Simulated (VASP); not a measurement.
# RbBi (Fm-3m) in VASP: further runs

The runs below take RbBi through relaxation of cell and atoms, single point, with PBE.

Everything below comes from runs of VASP 6.6.1. Logs are shortened: lines on timing, memory, paths and dates and some standing lists are left out, and cuts for length are marked.

## (1) The cell of the first run

It takes space group Fm-3m (No. 225, cubic). Conventional cell: a = 6.970 Å, b = 6.970 Å, c = 6.970 Å, α = 90.00°, β = 90.00°, γ = 90.00°. Within 4.6 Å of Rb (site symmetry m-3m) lie 6 Bi at 3.48 Å. Within 4.6 Å of Bi (site symmetry m-3m) lie 6 Rb at 3.48 Å.

## (2) Relaxation of cell and atoms, PBE, target pressure 15 GPa, at which the enthalpy is minimised

File INCAR:

```
PREC = Accurate ; ENCUT = 500
EDIFF = 1E-7 ; ISMEAR = -1
SIGMA = 0.1 ; LREAL = False
LASPH = True ; NELM = 120
ALGO = Normal ; ISIF = 3
LWAVE = False ; LCHARG = False
GGA = PE ; IBRION = 2
NSW = 80 ; EDIFFG = -0.01
PSTRESS = 150.0 ; GGA_COMPAT = False
NELMIN = 4
```

File KPOINTS:

```
Automatic mesh
0
Gamma
  5 5 5
```

File POSCAR:

```
RbBi
1.0
    0.0000000000      3.4850000000      3.4850000000
    3.4850000000      0.0000000000      3.4850000000
    3.4850000000      3.4850000000      0.0000000000
Rb Bi
1 1
Direct
    0.0000000000      0.0000000000      0.0000000000
    0.5000000000      0.5000000000      0.5000000000
```

Potentials or basis: VASP PAW PBE potentials, release 64 (Rb_sv, Bi_d).

Command:

```console
cat potpaw_PBE.64/Rb_sv/POTCAR potpaw_PBE.64/Bi_d/POTCAR > POTCAR
mpirun -np 1 vasp_std > vasp.out
```

OUTCAR:

```text
PREC = Accurate
   ENCUT = 500
   EDIFF = 1E-7
   ISMEAR = -1
   LREAL = False
   LASPH = True
   NELM = 120
   ISIF = 3
   GGA = PE
   IBRION = 2
   NSW = 80
   EDIFFG = -0.01
   PSTRESS = 150.0
   NELMIN = 4

 ion  position               nearest neighbor table
   1  0.000  0.000  0.000-   2 3.48   2 3.48   2 3.48   2 3.48   2 3.48   2 3.48
   2  0.500  0.500  0.500-   1 3.48   1 3.48   1 3.48   1 3.48   1 3.48   1 3.48

  LATTYP: Found a face centered cubic cell.
 ALAT       =     6.9700000000

  Lattice vectors:

 A1 = (   0.0000000000,   3.4850000000,   3.4850000000)
 A2 = (   3.4850000000,   0.0000000000,   3.4850000000)
 A3 = (   3.4850000000,   3.4850000000,   0.0000000000)

Analysis of symmetry for initial positions (statically):
=====================================================================
 Subroutine PRICEL returns:
 Original cell was already a primitive cell.

 Routine SETGRP: Setting up the symmetry group for a
 face centered cubic supercell.

 Subroutine GETGRP returns: Found 48 space group operations
 (whereof 48 operations were pure point group operations)
 out of a pool of 48 trial point group operations.

The static configuration has the point symmetry O_h .

Analysis of symmetry for dynamics (positions and initial velocities):
=====================================================================
 Subroutine PRICEL returns:
 Original cell was already a primitive cell.

 Routine SETGRP: Setting up the symmetry group for a
 face centered cubic supercell.

 Subroutine GETGRP returns: Found 48 space group operations
 (whereof 48 operations were pure point group operations)
 out of a pool of 48 trial point group operations.

The dynamic configuration has the point symmetry O_h .

 Subroutine INISYM returns: Found 48 space group operations
 (whereof 48 operations are pure point group operations),
 and found     1 'primitive' translations

----------------------------------------------------------------------------------------

                                     Primitive cell

  volume of cell :      84.6522

  direct lattice vectors                    reciprocal lattice vectors
     0.000000000  3.485000000  3.485000000    -0.143472023  0.143472023  0.143472023
     3.485000000  0.000000000  3.485000000     0.143472023 -0.143472023  0.143472023
     3.485000000  3.485000000  0.000000000     0.143472023  0.143472023 -0.143472023

  length of vectors
     4.928534265  4.928534265  4.928534265     0.248500833  0.248500833  0.248500833

  position of ions in fractional coordinates (direct lattice)
     0.000000000  0.000000000  0.000000000
     0.500000000  0.500000000  0.500000000

  ion indices of the primitive-cell ions
   primitive index   ion index
                 1           1
                 2           2

----------------------------------------------------------------------------------------

 KPOINTS: Automatic mesh

Automatic generation of k-mesh.
 Grid dimensions read from file:
 generate k-points for:    5    5    5

 Generating k-lattice:

  Cartesian coordinates                     Fractional coordinates (reciprocal lattice)
    -0.028694405  0.028694405  0.028694405     0.200000000  0.000000000  0.000000000
     0.028694405 -0.028694405  0.028694405     0.000000000  0.200000000  0.000000000
     0.028694405  0.028694405 -0.028694405     0.000000000  0.000000000  0.200000000

  Length of vectors
     0.049700167  0.049700167  0.049700167

  Shift w.r.t. Gamma in fractional coordinates (k-lattice)
     0.000000000  0.000000000  0.000000000

 Subroutine IBZKPT returns following result:
 ===========================================

 Found     10 irreducible k-points:

 Following reciprocal coordinates:
            Coordinates               Weight
  0.000000  0.000000  0.000000      1.000000
  0.200000  0.000000  0.000000      8.000000
  0.400000  0.000000  0.000000      8.000000
  0.200000  0.200000  0.000000      6.000000
  0.400000  0.200000  0.000000     24.000000
 -0.400000  0.200000  0.000000     24.000000
 -0.200000  0.200000  0.000000     12.000000
  0.400000  0.400000  0.000000      6.000000
 -0.400000  0.400000  0.000000     12.000000
 -0.400000  0.400000  0.200000     24.000000
   k-points           NKPTS =     10   k-points in BZ     NKDIM =     10   number of bands    NBANDS=     16
   number of dos      NEDOS =    301   number of ions     NIONS =      2
   total plane-waves  NPLWV =  46656
   dimension x,y,z NGX =    36 NGY =   36 NGZ =   36
   dimension x,y,z NGXF=    72 NGYF=   72 NGZF=   72
   ions per type =               1   1
   NGX,Y,Z   is equivalent  to a cutoff of  12.14, 12.14, 12.14 a.u.
   NGXF,Y,Z  is equivalent  to a cutoff of  24.29, 24.29, 24.29 a.u.
 SYSTEM =  unknown system
   PREC   = accura    normal or accurate (medium, high low for compatibility)
   ISTART =      0    job   : 0-new  1-cont  2-samecut
   ICHARG =      2    charge: 1-file 2-atom 10-const
   ISPIN  =      1    spin polarized calculation?
   LNONCOLLINEAR =      F non collinear calculations
   LSORBIT =      F    spin-orbit coupling
   LASPH  =      T    aspherical Exc in radial PAW
   ENCUT  =  500.0 eV  36.75 Ry    6.06 a.u.   8.99  8.99  8.99*2*pi/ulx,y,z
   NELM   =    120;   NELMIN=  4; NELMDL= -5     # of ELM steps
   EDIFF  = 0.1E-06   stopping-criterion for ELM
   LREAL  =      F    real-space projection
   EDIFFG = -.1E-01   stopping-criterion for IOM
   NSW    =     80    number of steps for IOM
   IBRION =      2    ionic relax: 0-MD 1-quasi-New 2-CG
   NFREE  =      1    steps in history (QN), initial steepest desc. (CG)
   ISIF   =      3    stress and relaxation
   ISYM   =      2    0-nonsym 1-usesym 2-fastsym
   POTIM  = 0.5000    time-step for ionic-motion
   TEBEG  =    0.0;   TEEND  =   0.0 temperature during run
   PSTRESS=  150.0 pullay stress
   NELECT =      24.0000    total number of electrons
   NUPDOWN=      -1.0000    fix difference up-down
   EMIN   =  10.00;   EMAX   =-10.00  energy-range for DOS
   EFERMI =   0.00;   METHOD = LEGACY
   ISMEAR =    -1;   SIGMA  =   0.10  broadening in eV -4-tet -1-fermi 0-gaus
   EFERMI_NEDOS =   21; number of points for ismear=-14 and -15
   IALGO  =     38    algorithm
   IMIX   =      4    mixing-type and parameters
     AMIX     =   0.40;   BMIX     =  1.00
     AMIX_MAG =   1.60;   BMIX_MAG =  1.00
  volume/ion in A,a.u.               =      42.33       285.63
  Fermi-wavevector in a.u.,A,eV,Ry     =   1.075472  2.032347 15.737045  1.156640
  Thomas-Fermi vector in A             =   2.211330
   LORBIT       =      0    0 simple, 1 ext, 2 COOP (PROOUT), +10 PAW based schemes
   GGA     = PE    functional components
   LHFCALC =     F    Hartree Fock is set to
   AEXX    =    0.0000 exact exchange contribution
   IVDW    =     0    specifies the selected vdW correction
   LEPSILON=     F    determine dielectric tensor
   LRPA    =     F    only Hartree local field effects (RPA)
 conjugate gradient relaxation of ions
 non-spin polarized calculation
  energy-cutoff  :      500.00
  volume of cell :       84.65
 maximum number of plane-waves:      2168
   NGX = 17   NGY = 17   NGZ = 17

--------------------------------------- Ionic step        1  -------------------------------------------

 number of electron      24.0000005 magnetization

 Free energy of the ion-electron system (eV)
  ---------------------------------------------------
  ext. energy  EPLUGINS =         0.00000000
  ---------------------------------------------------
  free energy    TOTEN  =        -3.91015851 eV

  energy without entropy =       -3.76121351  energy(sigma->0) =       -3.83568601

 E-fermi :   2.1483     XC(G=0):  -8.1488

 val. band max:        2.1482588317   @ k =   0.4000   0.0000   0.0000
 cond. band min:       2.2596033493   @ k =  -0.2000   0.2000   0.0000
 fundamental gap:      0.1113445176
 Fermi energy:         2.1483082485

 k-point     1 :       0.0000    0.0000    0.0000
  band No.  band energies     occupation
      1     -24.3251      2.00000
      2     -19.9248      2.00000
      3     -19.9248      2.00000
      4     -19.9050      2.00000
      5     -19.9050      2.00000
      6     -19.9050      2.00000
[... 8 lines left out ...]
     15       6.6432      0.00000
     16       6.6432      0.00000

 k-point     2 :       0.2000    0.0000    0.0000
  band No.  band energies     occupation
      1     -24.3220      2.00000
      2     -19.9252      2.00000
      3     -19.9252      2.00000
      4     -19.9047      2.00000
      5     -19.9042      2.00000
      6     -19.9042      2.00000
[... 8 lines left out ...]
     15       7.1602      0.00000
     16       7.1602      0.00000
[... 428 lines left out ...]
  FORCE on cell =-STRESS in cart. coord.  units (eV):
  Direction    XX          YY          ZZ          XY          YZ          ZX
  --------------------------------------------------------------------------------------
  -------------------------------------------------------------------------------------
  Total        5.9307082      5.9307082      5.9307082      0.0000000      0.0000000     -0.0000000
  in kB      146.4416469    146.4416469    146.4416469      0.0000000      0.0000000     -0.0000000
  external PRESSURE =      -3.5583531 kB  Pullay stress =     150.0000000 kB

 VOLUME and BASIS-vectors are now :
 -----------------------------------------------------------------------------
  energy-cutoff  :      500.00
  volume of cell :       64.89
      direct lattice vectors                 reciprocal lattice vectors
     0.000000000  3.189389155  3.189389155    -0.156769831  0.156769831  0.156769831
     3.189389155  0.000000000  3.189389155     0.156769831 -0.156769831  0.156769831
     3.189389155  3.189389155 -0.000000000     0.156769831  0.156769831 -0.156769831

 POSITION                                       TOTAL-FORCE (eV/Angst)
 -----------------------------------------------------------------------------------
      0.00000      0.00000      0.00000        -0.000000      0.000000      0.000000
      3.18939      3.18939      3.18939         0.000000     -0.000000     -0.000000
 -----------------------------------------------------------------------------------
    total drift:                                0.000000      0.000000      0.000000

  FREE ENERGIE OF THE ION-ELECTRON SYSTEM (eV)
  ---------------------------------------------------
  free  energy   TOTEN  =        -2.8992689199 eV

  energy  without entropy=       -2.7746353615  energy(sigma->0) =       -2.83695214

  enthalpy is  TOTEN    =         3.1755482513 eV   P V=        6.0748171712

--------------------------------------- Ionic step        4  -------------------------------------------

 number of electron      24.0000003 magnetization

 Free energy of the ion-electron system (eV)
  ---------------------------------------------------
  ext. energy  EPLUGINS =         0.00000000
  ---------------------------------------------------
  free energy    TOTEN  =        -2.86596170 eV

  energy without entropy =       -2.74160122  energy(sigma->0) =       -2.80378146

 E-fermi :   4.0503     XC(G=0):  -9.3172

 val. band max:        3.9281729953   @ k =  -0.4000   0.2000   0.0000
 cond. band min:       4.0509463180   @ k =   0.4000   0.2000   0.0000
 fundamental gap:      0.1227733227
 Fermi energy:         4.0502737894

 k-point     1 :       0.0000    0.0000    0.0000
  band No.  band energies     occupation
      1     -22.3794      2.00000
      2     -18.1312      2.00000
      3     -18.1312      2.00000
      4     -18.0961      2.00000
      5     -18.0961      2.00000
      6     -18.0961      2.00000
[... 8 lines left out ...]
     15       8.4273      0.00000
     16       8.4273      0.00000

 k-point     2 :       0.2000    0.0000    0.0000
  band No.  band energies     occupation
      1     -22.3663      2.00000
      2     -18.1332      2.00000
      3     -18.1332      2.00000
      4     -18.0953      2.00000
      5     -18.0935      2.00000
      6     -18.0935      2.00000
[... 8 lines left out ...]
     15       9.0831      0.00000
     16       9.0831      0.00000
[... 155 lines left out ...]
  FORCE on cell =-STRESS in cart. coord.  units (eV):
  Direction    XX          YY          ZZ          XY          YZ          ZX
  --------------------------------------------------------------------------------------
  -------------------------------------------------------------------------------------
  Total        6.0377073      6.0377073      6.0377073     -0.0000000      0.0000000     -0.0000000
  in kB      149.9158390    149.9158390    149.9158390     -0.0000000      0.0000000     -0.0000000
  external PRESSURE =      -0.0841610 kB  Pullay stress =     150.0000000 kB

 VOLUME and BASIS-vectors are now :
 -----------------------------------------------------------------------------
  energy-cutoff  :      500.00
  volume of cell :       64.53
      direct lattice vectors                 reciprocal lattice vectors
     0.000000000  3.183476936  3.183476936    -0.157060978  0.157060978  0.157060978
     3.183476936  0.000000000  3.183476936     0.157060978 -0.157060978  0.157060978
     3.183476936  3.183476936 -0.000000000     0.157060978  0.157060978 -0.157060978

 POSITION                                       TOTAL-FORCE (eV/Angst)
 -----------------------------------------------------------------------------------
      3.18348      6.36695      3.18348         0.000000     -0.000000      0.000000
      3.18348      3.18348      3.18348        -0.000000      0.000000     -0.000000
 -----------------------------------------------------------------------------------
    total drift:                                0.000000      0.000000      0.000000

  FREE ENERGIE OF THE ION-ELECTRON SYSTEM (eV)
  ---------------------------------------------------
  free  energy   TOTEN  =        -2.8659616986 eV

  energy  without entropy=       -2.7416012169  energy(sigma->0) =       -2.80378146

  enthalpy is  TOTEN    =         3.1751351139 eV   P V=        6.0410968124

 reached required accuracy - stopping structural energy minimisation
```

Wall time 55 s (1 thread of Intel Xeon (Emerald Rapids), shared host); peak memory 0.22 GiB.

Results:

```
Free energy                                                : -2.8660 eV
Relaxed volume                                             : 32.26 Å³/atom
Relaxed cell                                               : a = 4.502 Å, b = 4.502 Å, c = 4.502 Å, α = 60.00°, β = 60.00°, γ = 60.00°
Space group after relaxing (to 0.1 Å)                      : Fm-3m (No. 225)
Energy change on relaxing (the run minimises the enthalpy) : +522.1 meV/atom
Ionic steps                                                : 4
Pressure after relaxing                                    : 15.0 GPa
Band gap on the k mesh                                     : zero (bands 12 and 13 overlap by 1.71 eV)
```

Step by step:
```tsv
step	energy change (eV)	largest force (eV/Å)	pressure (GPa)	volume (Å³)
1	0.0000	0.0000	3.86	84.65
2	2.5600	0.0000	31.02	53.48
3	1.0109	0.0000	14.64	64.89
4	1.0442	0.0000	14.99	64.53
```

Final structure:
```
CELL_PARAMETERS angstrom
0.00000 3.18348 3.18348
3.18348 0.00000 3.18348
3.18348 3.18348 0.00000
ATOMIC_POSITIONS crystal
Rb 0.00000 0.00000 0.00000
Bi 0.50000 0.50000 0.50000
```

Levels at points of the mesh, in eV from the Fermi level:
```csv
k point,band 7,band 8,band 9,band 10,band 11,band 12,band 13,band 14,band 15,band 16
"(0.00, 0.00, 0.00)",-10.63,-10.63,-10.63,-10.53,1.54,1.54,1.54,4.35,4.38,4.38
```

Caveat: the cell is relaxed towards a set pressure, so the run minimises the enthalpy, not the energy; the volume moved by over 15 % at a fixed basis, so the end points are rough; spin-orbit coupling is left out, which moves the levels of the heavy elements.

[end of part 1 of 3]

The gap in the log of VASP goes by the Fermi energy; the results here count the filled bands.